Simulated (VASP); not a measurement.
Computed with PBE GGA, VASP's PBE PAW potentials (set 64) (plane waves; VASP).

Input for VASP

INCAR:
```
SYSTEM = Ge5Si3
PREC = Accurate; ENCUT = 400; LREAL = .FALSE.
LASPH = .TRUE.
EDIFF = 1E-6; NELM = 100; ALGO = Normal
LMAXMIX = 4
ISMEAR = 0; SIGMA = 0.05
GGA = PE
LWAVE = .TRUE.; LCHARG = .FALSE.
```

File KPOINTS:
```
Automatic mesh
0
Gamma
4 4 4
0 0 0
```

File POSCAR:
```
Ge5Si3
1
    5.6311500044    -0.0017588717     0.0000000000
   -0.0017588717     5.6311500044     0.0000000000
    0.0000000000     0.0000000000     5.6310596530
Ge Si
5 3
Direct
  0.0000000000   0.0000000000   0.9936281450
  0.2468018532   0.2531981468   0.2531321727
  0.5000000000   0.5000000000   0.9936281450
  0.7531981468   0.7468018532   0.2531321727
  0.5000000000   0.0000000000   0.5064374005
  0.7529660134   0.2529660134   0.7470201787
  0.0000000000   0.5000000000   0.5060016066
  0.2470339866   0.7470339866   0.7470201787
```

POTCAR, in this order: Ge_d Si (PBE.64 set). Program: vasp_std.

Output of the run:

OSZICAR:
```
       N       E                     dE             d eps       ncg     rms          rms(c)
DAV:   1     0.797137176919E+03    0.79714E+03   -0.33767E+04  2493   0.341E+03
DAV:   2     0.110702134697E+03   -0.68644E+03   -0.66298E+03  2058   0.877E+02
DAV:   3    -0.295871714642E+02   -0.14029E+03   -0.13646E+03  2291   0.216E+02
DAV:   4    -0.388454959989E+02   -0.92583E+01   -0.91965E+01  2373   0.653E+01
DAV:   5    -0.391086930116E+02   -0.26320E+00   -0.26266E+00  2425   0.117E+01    0.743E+00
DAV:   6    -0.388285611888E+02    0.28013E+00   -0.23675E-01  2707   0.305E+00    0.443E+00
DAV:   7    -0.386807376146E+02    0.14782E+00   -0.31010E-01  2321   0.377E+00    0.318E-01
DAV:   8    -0.386859555431E+02   -0.52179E-02   -0.36291E-02  2386   0.417E+00    0.219E-01
DAV:   9    -0.386878685717E+02   -0.19130E-02   -0.56217E-03  3467   0.157E+00    0.121E-01
DAV:  10    -0.386883902672E+02   -0.52170E-03   -0.98108E-04  2961   0.350E-01    0.558E-02
DAV:  11    -0.386886172617E+02   -0.22699E-03   -0.53189E-04  2305   0.595E-01    0.177E-02
DAV:  12    -0.386886183968E+02   -0.11350E-05   -0.29932E-05  2577   0.194E-01    0.748E-03
DAV:  13    -0.386886224037E+02   -0.40069E-05   -0.11693E-05  2415   0.843E-02    0.295E-03
DAV:  14    -0.386886240391E+02   -0.16354E-05   -0.14193E-05  2137   0.353E-02    0.162E-03
DAV:  15    -0.386886241131E+02   -0.73969E-07   -0.47794E-07  1348   0.446E-02
   1 F= -.38688624E+02 E0= -.38688622E+02  d E =-.380548E-05
```

OUTCAR:
```
------------------------ aborting loop because EDIFF is reached ----------------------------------------
  FORCE on cell =-STRESS in cart. coord.  units (eV):
  Direction    XX          YY          ZZ          XY          YZ          ZX
  --------------------------------------------------------------------------------------
  Total       -0.0530478     -0.0530478     -0.0323864      0.0010418      0.0000000      0.0000000
  in kB       -0.4759855     -0.4759855     -0.2905959      0.0093476      0.0000000      0.0000000
  external PRESSURE =      -0.4141890 kB  Pullay stress =       0.0000000 kB
  volume of cell :      178.56
      direct lattice vectors                 reciprocal lattice vectors
     5.631150004 -0.001758872  0.000000000     0.177583637  0.000055468  0.000000000
    -0.001758872  5.631150004  0.000000000     0.000055468  0.177583637  0.000000000
     0.000000000  0.000000000  5.631059653     0.000000000  0.000000000  0.177586469
 POSITION                                       TOTAL-FORCE (eV/Angst)
 -----------------------------------------------------------------------------------
      0.00000      0.00000      5.59518        -0.000000      0.000000     -0.011514
      1.38933      1.42536      1.42540         0.001533     -0.001533      0.009158
      2.81470      2.81470      5.59518        -0.000000      0.000000     -0.011514
      4.24006      4.20403      1.42540        -0.001533      0.001533      0.009158
      2.81558     -0.00088      2.85178         0.000000      0.000000     -0.008549
      4.23962      1.42317      4.20652         0.008481      0.008481      0.001860
     -0.00088      2.81558      2.84933         0.000000      0.000000      0.009541
      1.38977      4.20623      4.20652        -0.008481     -0.008481      0.001860
 -----------------------------------------------------------------------------------
    total drift:                                0.000000      0.000000     -0.000946
  FREE ENERGIE OF THE ION-ELECTRON SYSTEM (eV)
  ---------------------------------------------------
  free  energy   TOTEN  =       -38.6886241131 eV

  energy  without entropy=      -38.6886203076  energy(sigma->0) =      -38.68862221
```
(Selected blocks of OUTCAR.)
